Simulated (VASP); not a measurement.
# Li24F in VASP: a series of runs, part 2 of 2

VASP 6.6.1. Earlier steps stand in the parts before.

### Step 4. Single point, PBE

Input file INCAR:

```
SYSTEM = Li24F
  PREC = Accurate
  ENCUT = 520
  EDIFF = 1E-6
  ISMEAR = -1
  SIGMA = 0.1
  LREAL = Auto
  LASPH = .True.
  NELM = 100
  ALGO = Normal
  ISIF = 2
  LWAVE = .False.
  LCHARG = .False.
  GGA = PE
  NBANDS = 58
```

Input file KPOINTS:

```
regular mesh
0
Gamma
  3 2 1
  0 0 0
```

Input file POSCAR:

```
Li24F
1.0
    6.9800000000      0.0000000000      0.0000000000
    5.2350000000      7.4034080000      0.0000000000
    0.0000000000      0.0000000000     18.4034080000
Li F
24 1
Direct
   -0.2499999325      0.3333332433      0.0543378161
    0.2500000675      0.3333332433      0.0543378161
   -0.2500000675      0.6666667567      0.0543378161
    0.2499999325      0.6666667567      0.0543378161
   -0.2500000000      1.0000000000      0.0543378161
    0.2500000000      1.0000000000      0.0543378161
   -0.0058041629     -0.0044387666      0.1828726505
    0.5076654582      0.0017048905      0.1834734632
    0.0039214258      0.3267897703      0.1770049330
    0.4984047626      0.3359281293      0.1808979619
   -0.0001199141      0.6616895894      0.1780674536
    0.5039419291      0.6665349255      0.1788379087
   -0.2435811798      0.3389516017      0.3060215804
    0.2311349802      0.3413749452      0.3062389314
   -0.2460885451      0.6679434660      0.3061007505
    0.2459889122      0.6659183176      0.3040717241
   -0.2543805221      1.0051572195      0.3231350954
    0.2557731250      0.9921026911      0.3074918515
    0.0228148427      0.0109456348      0.4562738597
    0.4648186055      0.0035643044      0.4568615769
    0.0128603305      0.3241069518      0.4487024903
    0.4885277678      0.3373635493      0.4262662655
   -0.0103591159      0.6812133007      0.4303649628
    0.5151076900      0.6478839205      0.4233979924
    0.1730109927      0.1041154290      0.4885329391
```

The run is started by

```
$ cat potpaw_PBE.64/Li_sv/POTCAR potpaw_PBE.64/F/POTCAR > POTCAR
$ mpirun -np 1 vasp_std > vasp.out
```

Wall time 22 min (1 thread of Intel Xeon 8259CL, shared host); peak memory 0.99 GiB.

Results (log left out):

* Free energy: -50.0688 eV
* Largest force: 0.075 eV/Å
* Band gap on the k mesh: zero (an odd number of electrons rules out a gap without spin polarisation)

Forces on the atoms (eV/Å):
```
Li  -0.015  0.007 -0.020
Li   0.014  0.003 -0.010
Li  -0.002 -0.013 -0.031
Li   0.003 -0.003  0.001
Li  -0.002  0.007 -0.004
Li   0.002 -0.002  0.075
Li  -0.002  0.001 -0.010
Li   0.006 -0.005 -0.009
Li   0.000 -0.002  0.003
Li   0.002 -0.005 -0.002
Li  -0.001  0.002  0.000
Li   0.000  0.002 -0.005
Li   0.000 -0.006 -0.001
Li  -0.006  0.006 -0.010
Li   0.004 -0.002  0.007
Li   0.003  0.005  0.008
Li   0.004  0.005 -0.001
Li  -0.003 -0.001  0.008
Li  -0.020 -0.009 -0.012
Li   0.017  0.003 -0.013
Li  -0.001  0.023 -0.006
Li   0.004 -0.007  0.012
Li  -0.003  0.003 -0.002
Li  -0.003 -0.004 -0.003
F    0.002 -0.007  0.025
```

Levels at points of the mesh, in eV from the Fermi level:
```
           k point  band 36  band 37  band 38  band 39  band 40  band 41  band 42  band 43
(0.00, 0.00, 0.00)    -0.65    -0.54    -0.35    -0.24    -0.17     0.01     0.04     0.25
(0.00, 0.50, 0.00)    -0.84    -0.34    -0.21     0.01     0.04     0.25     0.29     0.39
```

Caveat: the k points lie up to 0.37 Å⁻¹ apart, too coarse for converged energies and pressures of a metal; there is no dipole correction, which matters where the two faces differ.

### Step 5. Single point, PBE

Input file INCAR:

```
SYSTEM = Li24F
ALGO = Normal ; EDIFF = 1E-6
ENCUT = 520 ; GGA = PE
ISIF = 2 ; ISMEAR = -1
LASPH = .True. ; LCHARG = .False.
LREAL = Auto ; LWAVE = .False.
NBANDS = 58 ; NELM = 60
PREC = Accurate ; SIGMA = 0.1
```

Input file KPOINTS:

```
k-points
0
Gamma
  3 2 1
  0 0 0
```

Input file POSCAR:

```
Li24F
1.0
    6.9800000000      0.0000000000      0.0000000000
    5.2350000000      7.4034080000      0.0000000000
    0.0000000000      0.0000000000     18.4034080000
Li F
24 1
Direct
   -0.2499999325      0.3333332433      0.0543378161
    0.2500000675      0.3333332433      0.0543378161
   -0.2500000675      0.6666667567      0.0543378161
    0.2499999325      0.6666667567      0.0543378161
   -0.2500000000      1.0000000000      0.0543378161
    0.2500000000      1.0000000000      0.0543378161
   -0.0076492960      0.0005870269      0.1821843541
    0.5064640625      0.0010404668      0.1819814569
    0.0018280544      0.3318023267      0.1781542853
    0.4978943172      0.3362685131      0.1803313821
    0.0010955351      0.6649522760      0.1797673018
    0.4984639325      0.6680538206      0.1787274400
   -0.2491305014      0.3399411460      0.3060317958
    0.2432800899      0.3370744933      0.3067749734
   -0.2465365772      0.6603479100      0.3057126702
    0.2503975179      0.6661184957      0.3075984079
   -0.2506252587      0.9989889791      0.3188978367
    0.2544975693      0.9957134606      0.3063586375
    0.0155981122     -0.0106097084      0.4486958068
    0.4891633397      0.0046144965      0.4489026706
    0.0273521371      0.2896447150      0.4429859404
    0.4981032550      0.3426890697      0.4282649714
   -0.0021233875      0.6539035806      0.4298924417
    0.5131937021      0.6636901546      0.4321090420
    0.2082180055      0.0535123824      0.4722086257
```

The run is started by

```
$ cat potpaw_PBE.64/Li_sv/POTCAR potpaw_PBE.64/F/POTCAR > POTCAR
$ mpirun -np 1 vasp_std > vasp.out
```

It took 23 min on 1 thread of Intel Xeon 8259CL, shared host; peak memory 0.99 GiB.

Results (log left out):

```
Free energy            : -50.0165 eV
Largest force          : 0.096 eV/Å
Band gap on the k mesh : zero (an odd number of electrons rules out a gap without spin polarisation)
```

Forces in eV/Å, atoms in the order of the input:
```
Li  -0.007  0.011 -0.008
Li   0.010 -0.003 -0.008
Li   0.002 -0.012 -0.005
Li  -0.006  0.000 -0.006
Li   0.000  0.002 -0.009
Li  -0.001 -0.001  0.057
Li  -0.002  0.000 -0.004
Li   0.001 -0.002 -0.005
Li  -0.001 -0.001 -0.005
Li  -0.001 -0.005 -0.003
Li   0.002  0.003 -0.008
Li   0.001 -0.002 -0.002
Li  -0.004 -0.001  0.000
Li  -0.005  0.005 -0.005
Li   0.008  0.006 -0.004
Li  -0.002  0.003 -0.004
Li  -0.002  0.002  0.005
Li   0.001 -0.007  0.002
Li   0.003 -0.018  0.001
Li   0.000 -0.023 -0.001
Li   0.002  0.059  0.007
Li  -0.018 -0.017 -0.006
Li   0.012  0.013 -0.001
Li   0.008 -0.091 -0.028
F   -0.003  0.077  0.041
```

Levels at points of the mesh, in eV from the Fermi level:
```tsv
k point	band 36	band 37	band 38	band 39	band 40	band 41	band 42	band 43
(0.00, 0.00, 0.00)	-0.62	-0.55	-0.33	-0.25	-0.19	0.01	0.02	0.25
(0.00, 0.50, 0.00)	-0.83	-0.34	-0.21	0.01	0.03	0.25	0.28	0.39
```

Caveat: the k points lie up to 0.37 Å⁻¹ apart, too coarse for converged energies and pressures of a metal; there is no dipole correction, which matters where the two faces differ.

### Step 6. The runs side by side

```csv
cell,gap on the mesh (eV),largest force (eV/Å)
"as given, atomic positions A",none,0.07
"as given, atomic positions B",none,0.07
"as given, atomic positions C",none,0.10
```

Alike in all rows: task single point; level PBE; potentials or basis VASP PAW PBE potentials, release 64 (Li_sv, F); no spin polarisation; k mesh 3 × 2 × 1; cutoff (eV) 520; smearing fermi-dirac 0.1 eV.

Caveats: all runs use coarse meshes; there is no dipole correction, which matters where the two faces differ.

Absolute energies hang on the potentials; compare differences alone.
